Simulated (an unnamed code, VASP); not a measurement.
**ZnS in two plane-wave programs**

Aim: how closely do two programs agree when they are given the same cell, functional and k mesh? The cell is generated by rule, not measured, and may not be a known phase. Of the first pair: The structure shown is the start of the unnamed-code relaxation below; VASP solves that cell, so the two are compared at the walk's first step.

Main program and level: unnamed code; plane waves, with VASP 6.6.1 beside it; r2SCAN.

### 1. Set-up

The structure is trigonal, space group R3m (No. 160). The conventional cell has a = 3.942 Å, b = 3.942 Å, c = 9.288 Å, α = 90.00°, β = 90.00°, γ = 120.00°. Nearest to Zn lie 4 S at 2.32 to 2.40 Å. Nearest to S lie 4 Zn at 2.32 to 2.40 Å. Farther neighbours and most contacts between anions are not listed.

### 2. The unnamed code: relaxation, r2SCAN

The unnamed code runs on its default PAW (the set named soft_2) files.

The two programs are compared at the cell with which this relaxation starts, whose forces are those of its first step.

The input, input.yaml:

```yaml
crystal:
  lattice:
    - [3.942, 0.0, 0.0]
    - [-1.971, 3.4138721417, 0.0]
    - [0.0, 0.0, 9.2883287359]
  atoms:
    - { symbol: Zn, position: [0.0, 0.0, 0.0] }
    - { symbol: S, position: [0.0, 0.0, 0.25] }
    - { symbol: Zn, position: [0.3333333333, 0.6666666667, 0.3333333333] }
    - { symbol: S, position: [0.3333333333, 0.6666666667, 0.5833333333] }
    - { symbol: Zn, position: [0.6666666667, 0.3333333333, 0.6666666667] }
    - { symbol: S, position: [0.6666666667, 0.3333333333, 0.9166666667] }
kpoints:
  mp_grid: { grid: [8, 8, 4] }
scf:
  occupations: { method: fixed }
  max_iter: 120
hamiltonian:
  xc: r2scan
output: {}
relax:
  f_tol: 0.01
  max_steps: 40
  cell: { fix: [a, b, angles] }
```

Started as:

```sh
> dft run input.yaml --threads 4 --pin off --max-ram 8192MiB --backend cpu --events-out ev --progress --plain --runs-dir out
```

Numbers of over 12 decimals in the logs are rounded to 6 here.

The program printed:

```text
Engine: dft, aarch64-unknown-linux-gnu
Pseudopotentials: kind: paw
Pseudopotential: Zn, paw, valence charge 12, recommended cutoff 500 eV (meta_gga), Zn.paw
Pseudopotential: S, paw, valence charge 6, recommended cutoff 500 eV (meta_gga), S.paw
Functional definition: r2SCAN
  parameter k0 = 0.174
  parameter k1 = 0.065
  parameter a1 = 4.9479
  exchange = r2scan_x(k0 = k0, k1 = k1, a1 = a1)
  correlation = r2scan_c
Crystal: 6 atoms, lattice volume = 124.998 Å³
Basis set: ecut = 500 eV, 3159 PW (Γ), exchange–correlation on 120×120×288 points (64 copies of the dense FFT grid, shifted against one another)
Bands: 33, of which v1, the nominal top of the filled ones, is band 27 counted from 1 (26 counted from 0)
Symmetry: 18 space group operations
Space group: R3m (ITA 160), of the structure as read, at distance tolerance 5.0e-5 Å
k-points: 35 of 256 (time reversal used)
Non-local potential: Zn, projectors of the file, l = 0: 2, l = 1: 2, l = 2: 3, l = 3: 1
Non-local potential: S, projectors of the file, l = 0: 2, l = 1: 2, l = 2: 2
PAW form: soft (Blöchl's): semilocal exchange-correlation on the pseudo side does not see the compensation charge
PAW frozen core: Zn, regenerated for the run's functional (the file was generated under x = pbe(κ = 0.804, μ = 0.219515), c = pbe(β = 0.066725))
PAW frozen core: S, regenerated for the run's functional (the file was generated under x = pbe(κ = 0.804, μ = 0.219515), c = pbe(β = 0.066725))
PAW one-centre angular grid: Zn, 590 points (default); XC on 261 of its mesh's 2673 points in the sphere
PAW one-centre angular grid: S, 302 points (default); XC on 160 Gauss nodes
Initial density: superposition of atomic densities (neutral atoms: chi_scale 0, normalization atom), corrected by the library's trained network
Initial wavefunctions: pseudopotential atomic-orbital guess
Functional: x = r2scan, c = r2scan; τ floored in thin density (d = 2e-4 eV/Å³)
SCF iter   1: F=—  HF=-12700.209867 eV  |F-HF|=—  |Δ(HF+E_count)|=         —  Δρ=1.51e-2  dr2=1.39e-1  dr2_τ=1.60e-2  ethr=1.77e-3  ⟨swp⟩=4.6  Hψ=4161  notcnv=0  defer=107
preconditioner: auto → Resta (q_TF=auto, 2.372 Å⁻¹)  ε∞=5.8  [insulator: Δε(μ)=2.310 eV  Ē_g=11.163 eV  n_scr=36 (ndim 8)  ℏωp=24.4 eV  f_vac=0.039  ε∞_Penn≈5.8]
SCF iter   2: F=—  HF=-12700.201401 eV  |F-HF|=—  |Δ(HF+E_count)|=   8.47e-3  Δρ=2.32e-3  dr2=4.39e-3  dr2_τ=7.98e-4  ethr=2.58e-4  ⟨swp⟩=2.3  Hψ=2384  notcnv=0  defer=119
SCF iter   3: F=—  HF=-12700.196674 eV  |F-HF|=—  |Δ(HF+E_count)|=   4.73e-3  Δρ=3.18e-3  dr2=5.87e-3  dr2_τ=4.41e-5  ethr=8.12e-6  ⟨swp⟩=2.3  Hψ=2032  notcnv=0  defer=99
automatic band count: iteration 3 solves 32 bands in place of 33: the levels show a gap, and the empty bands left out lie too high to hold charge; the band table lists the bands solved (type scf.n_extra_bands for more)
SCF iter   4: F=—  HF=-12700.196219 eV  |F-HF|=—  |Δ(HF+E_count)|=   4.55e-4  Δρ=7.05e-4  dr2=3.46e-4  dr2_τ=1.21e-5  ethr=8.12e-6  ⟨swp⟩=3.0  Hψ=1810  notcnv=0  defer=100
SCF iter   5: F=—  HF=-12700.196264 eV  |F-HF|=—  |Δ(HF+E_count)|=   4.47e-5  Δρ=1.60e-4  dr2=3.01e-5  dr2_τ=7.05e-7  ethr=6.40e-7  ⟨swp⟩=2.1  Hψ=2048  notcnv=0  defer=24
SCF iter   6: F=—  HF=-12700.196269 eV  |F-HF|=—  |Δ(HF+E_count)|=   5.58e-6  Δρ=4.44e-5  dr2=1.88e-6  dr2_τ=9.92e-9  ethr=5.58e-8  ⟨swp⟩=2.0  Hψ=2044  notcnv=0  defer=22
SCF iter   7: F=-12700.196270 eV  HF=-12700.196270 eV  |F-HF|=2.60e-8  |Δ(HF+E_count)|=   6.50e-7  Δρ=8.08e-6  dr2=9.23e-8  dr2_τ=1.65e-9  ethr=1.85e-10  ⟨swp⟩=3.1  Hψ=5083  notcnv=0
SCF 1 converged in 7 iterations: F = -12700.196270 eV  dr2 = 9.23e-8
  greatest PAW one-centre occupation: 0.984 electrons in one spin orbital (limit 2), on the Zn atom at site 4 (counted from 0), in its partial waves of l = 2
relax step   1: F+E_penalty+E_count = -12700.19626991 eV  Δ(F+E_penalty+E_count) = +0.000e0 eV  max|allowed force component| = 1.982e-1 eV/Å  Δτ_max = 0.0000 Å  P = -4.141 GPa  Ω = 124.998 Å³  fix = [a, b, alpha, beta, gamma]  reactions: a -5.707, b -5.707 GPa  (7 SCF iters, dr2 threshold 1.00e-7 eV, accepted)
[...]
relax step   2: F+E_penalty+E_count = -12700.21429126 eV  Δ(F+E_penalty+E_count) = -1.802e-2 eV  max|allowed force component| = 1.221e-1 eV/Å  Δτ_max = 0.0147 Å  P = -3.411 GPa  Ω = 123.410 Å³  energy of the carried Pulay correction = +3.408e-4 eV  fix = [a, b, alpha, beta, gamma]  reactions: a -5.251, b -5.251 GPa  (6 SCF iters, dr2 threshold 6.00e-7 eV, accepted)
[...]
relax step   3: F+E_penalty+E_count = -12700.21792226 eV  Δ(F+E_penalty+E_count) = -3.631e-3 eV  max|allowed force component| = 4.822e-2 eV/Å  Δτ_max = 0.0090 Å  P = -3.234 GPa  Ω = 122.933 Å³  energy of the carried Pulay correction = +4.440e-4 eV  fix = [a, b, alpha, beta, gamma]  reactions: a -5.044, b -5.044 GPa  (6 SCF iters, dr2 threshold 6.00e-7 eV, accepted)
[...]
relax step   4: F+E_penalty+E_count = -12700.21856898 eV  Δ(F+E_penalty+E_count) = -6.467e-4 eV  max|allowed force component| = 6.163e-4 eV/Å  Δτ_max = 0.0036 Å  P = -3.351 GPa  Ω = 123.078 Å³  energy of the carried Pulay correction = +4.126e-4 eV  fix = [a, b, alpha, beta, gamma]  reactions: a -5.023, b -5.023 GPa  (5 SCF iters, dr2 threshold 3.77e-7 eV, accepted)
[...]
relax step   5: F+E_penalty+E_count = -12700.21817584 eV  Δ(F+E_penalty+E_count) = +3.931e-4 eV  max|allowed force component| = 4.747e-4 eV/Å  Δτ_max = 0.0000 Å  P = -3.354 GPa  Ω = 123.078 Å³  fix = [a, b, alpha, beta, gamma]  reactions: a -5.025, b -5.025 GPa  stress off target by 1.24e-2 GPa on what of the cell is left free  SCF on the basis re-selected at this cell (its energy is not comparable with the rows above)  (6 SCF iters)
basis re-selected at this cell: Δ(F+E_penalty+E_count) = +3.931e-4 eV, ΔP = -0.003 GPa vs the last step (what re-selecting the basis moved, of the pressure what is left beyond the Pulay correction that the steps carried, after the strain that the cell walked since its last selection, with what the two solves' SCF thresholds leave and, on support functions, any second-order correction that the steps lacked; it is no m [...]
SCF converged after 6 iterations
Free energy (F): -12700.218176 eV
Harris-Foulkes:  -12700.218176 eV  (|F-HF|=1.27e-11)
Internal energy: -12700.218176 eV  (E = F + TS)
E sigma→0 (E₀):  -12700.218176 eV
Fermi energy:    5.164201 eV
--- Per-component energies (eV) ---
  E_band       = -27.510748
  E_kinetic    = 708.908381
  E_local      = -6214.826679  (includes V_loc(G=0)·N_el)
  E_nonlocal   = 1941.107643
  E_hartree    = 2604.127669
  E_xc         = -645.128192
  E_vxc        = -441.565736  (∫ρ·V_xc dr)
  E_paw        = -7381.516621  (= ΣΔE_a)
  E_vpaw       = -1251.263808  (= ΣTr[D̂ρ^β])
  E_aug_tail   = -0.000157  (compensation charges beyond the density's cutoff)
  E_vtau       = 21.874103  (kinetic-family band-sum trace: ∫τ·v_τ [+ j·A + Jᵃ·Aᵃ] dr)
  E_ewald      = -3712.013063
  E_core_change = -0.877156  (= ΣΔE_core)
  E_smearing   = -0.000000  (= −TS)
  E_closure    = 0.000000  (closes the sum)
  Σ components = -12700.218176   (vs F -12700.218176, Δ=0.00e0)
--- Forces (eV/Å), atoms counted from 1 ---
  atom   1  Zn    -0.00000000     0.00000000     0.00047472
  atom   2  S      0.00000000    -0.00000000    -0.00047478
  atom   3  Zn    -0.00000000     0.00000000     0.00047472
  atom   4  S      0.00000000    -0.00000000    -0.00047478
  atom   5  Zn    -0.00000000     0.00000000     0.00047472
  atom   6  S      0.00000000    -0.00000000    -0.00047478
  max |Σ_I F_I| component: 1.99e-7 eV/Å
--- Stress (GPa, compression-positive) ---
       -5.024505       0.000000       0.000000
        0.000000      -5.024505      -0.000000
        0.000000      -0.000000      -0.012363
  P = ⅓ Tr σ = -3.3538 GPa (-33.538 kbar)
--- Relaxed structure (4 steps of the walk, 4 accepted, 1 SCFs on fresh bases) ---
  F+E_penalty+E_count = -12700.21817584 eV   max|allowed force component| = 4.747e-4 eV/Å   (the final SCF, on the basis selected at the relaxed cell)
  cell:  # Å, volume = 123.0782 Å³
    - [3.942000, 0, 0]
    - [-1.971000, 3.413872, 0]
    - [0, 0, 9.145707]
  atoms:
    - { symbol: Zn, position: [0, 0, -0.00293591] }
    - { symbol: S, position: [0, 0, 0.252936] }
    - { symbol: Zn, position: [0.333333, 0.666667, 0.330397] }
    - { symbol: S, position: [0.333333, 0.666667, 0.586269] }
    - { symbol: Zn, position: [0.666667, 0.333333, 0.663731] }
    - { symbol: S, position: [0.666667, 0.333333, 0.919603] }
```

The job ended after 83 s (4 threads of Arm Neoverse N1, shared host; peak memory 0.67 GiB).

Reading the cycles: dr2 is the Hartree energy of the density residual (eV), the measure of convergence; HF is the Harris–Foulkes estimate of the energy, which meets the free energy F at convergence.

### 3. VASP: single point, r2SCAN, start cell, pair 1

The same cell, functional and mesh now go to VASP, with its own data sets.

Lines of VASP's logs that name or quote its potential files are left out.

The input, INCAR:

```
SYSTEM = ZnS
PREC = Accurate
ENCUT = 440
EDIFF = 1E-06
NELM = 120
ISMEAR = 0
SIGMA = 0.01
LREAL = .FALSE.
ALGO = Normal
METAGGA = R2SCAN
LASPH = .TRUE.
NBANDS = 33
LORBIT = 11
LWAVE = .FALSE.
LCHARG = .FALSE.
ISIF = 2
GGA_COMPAT = .FALSE.
EFERMI = MIDGAP
LMIXTAU = .TRUE.
KPAR = 2
```

The input, POSCAR:

```
ZnS
1.0
    3.9420000000      0.0000000000      0.0000000000
   -1.9710000000      3.4138720000      0.0000000000
    0.0000000000      0.0000000000      9.2883290000
Zn S
3 3
Direct
    0.0000000000      0.0000000000      1.0000000000
    0.3333333333      0.6666666667      0.3333333333
    0.6666666667      0.3333333333      0.6666666667
    0.0000000000      0.0000000000      0.2499999731
    0.3333333333      0.6666666667      0.5833333064
    0.6666666667      0.3333333333      0.9166666398
```

The input, KPOINTS:

```
Automatic mesh
0
Gamma
8 8 4
0 0 0
```

The projector-augmented-wave data sets are Zn and S (PBE family, release 64).

Started as:

```sh
> mpirun -np 2 vasp_std
```

The program printed:

```text
[banner, memory and clock lines left out]
running    2 mpi-ranks, on    1 nodes
 distrk:  each k-point on    1 cores,    2 groups
 distr:  one band on    1 cores,    1 groups

 POSCAR found type information on POSCAR ZnS
 POSCAR found :  2 types and       6 ions
|                                                                             |
|               ----> ADVICE to this user running VASP <----                  |
|                                                                             |
|     You enforced a specific xc type in the INCAR file but a different       |
|     [... a line on the potential file left out ...]
|     I HOPE YOU KNOW WHAT YOU ARE DOING!                                     |
|                                                                             |

 LDA part: xc-table for (None), standard interpolation
 POSCAR, INCAR and KPOINTS ok, starting setup
 FFT: planning ... GRIDC
 FFT: planning ... GRID_SOFT
 FFT: planning ... GRID
 WAVECAR not read
 entering main loop
       N       E                     dE             d eps       ncg     rms          rms(c)
DAV:   1     0.334062644458E+03    0.33406E+03   -0.23897E+04  2310   0.176E+03
DAV:   2    -0.235567647660E+02   -0.35762E+03   -0.34847E+03  2410   0.386E+02
DAV:   3    -0.645683647980E+02   -0.41012E+02   -0.40760E+02  2679   0.132E+02
DAV:   4    -0.657285435017E+02   -0.11602E+01   -0.11578E+01  2729   0.226E+01
DAV:   5    -0.657476794729E+02   -0.19136E-01   -0.19129E-01  2831   0.285E+00    0.113E+01
DAV:   6    -0.606454945784E+02    0.51022E+01   -0.49786E+00  3141   0.497E+01    0.104E+01
DAV:   7    -0.564232063878E+02    0.42223E+01   -0.15896E+00  2386   0.108E+01    0.536E+00
DAV:   8    -0.582920628159E+02   -0.18689E+01   -0.56913E-01  2359   0.611E+00    0.131E+00
DAV:   9    -0.537560698228E+02    0.45360E+01   -0.19142E+00  2511   0.104E+01    0.223E+00
DAV:  10    -0.560777476366E+02   -0.23217E+01   -0.85723E-01  2345   0.677E+00    0.393E-01
DAV:  11    -0.560886553061E+02   -0.10908E-01   -0.26754E-02  2766   0.122E+00    0.349E-01
DAV:  12    -0.561049960968E+02   -0.16341E-01   -0.38462E-04  2748   0.129E-01    0.346E-01
DAV:  13    -0.562732060869E+02   -0.16821E+00   -0.22505E-02  2353   0.104E+00    0.209E-01
DAV:  14    -0.564260082173E+02   -0.15280E+00   -0.10297E-01  2334   0.224E+00    0.230E-01
[...]
DAV:  35    -0.564349679314E+02   -0.50432E-05   -0.79827E-06  2328   0.167E-02    0.565E-02
DAV:  36    -0.564349732801E+02   -0.53486E-05   -0.53406E-07  1345   0.591E-03    0.562E-02
DAV:  37    -0.564349710415E+02    0.22386E-05   -0.49016E-06  2312   0.351E-02    0.423E-02
DAV:  38    -0.564349365042E+02    0.34537E-04   -0.11259E-05  2512   0.551E-02    0.142E-02
DAV:  39    -0.564349454121E+02   -0.89079E-05   -0.23543E-06  1719   0.110E-02    0.900E-03
DAV:  40    -0.564349418798E+02    0.35322E-05   -0.75641E-07  1168   0.516E-03    0.744E-03
DAV:  41    -0.564349445249E+02   -0.26451E-05   -0.23347E-07  1167   0.375E-03    0.527E-03
DAV:  42    -0.564349438387E+02    0.68622E-06   -0.72344E-08  1167   0.490E-03
   1 F= -.56434944E+02 E0= -.56434944E+02  d E =0.000000E+00
```

[end of part 1 of 2]

[Lines on the potential files, build, host, timing and source positions are cut from VASP's logs without a mark.]

[Logs are printed without paths, hosts, clocks, repeated set-up lines and the standing remarks that a program may print on its own settings, such as how far it seeks lower states.]

[Hosts, paths, dates, database ids (printed as entryN), source tags and the programs' standing remarks are cut or masked in the printed files.]

[VASP runs that did not converge can be left out without a line of their own.]
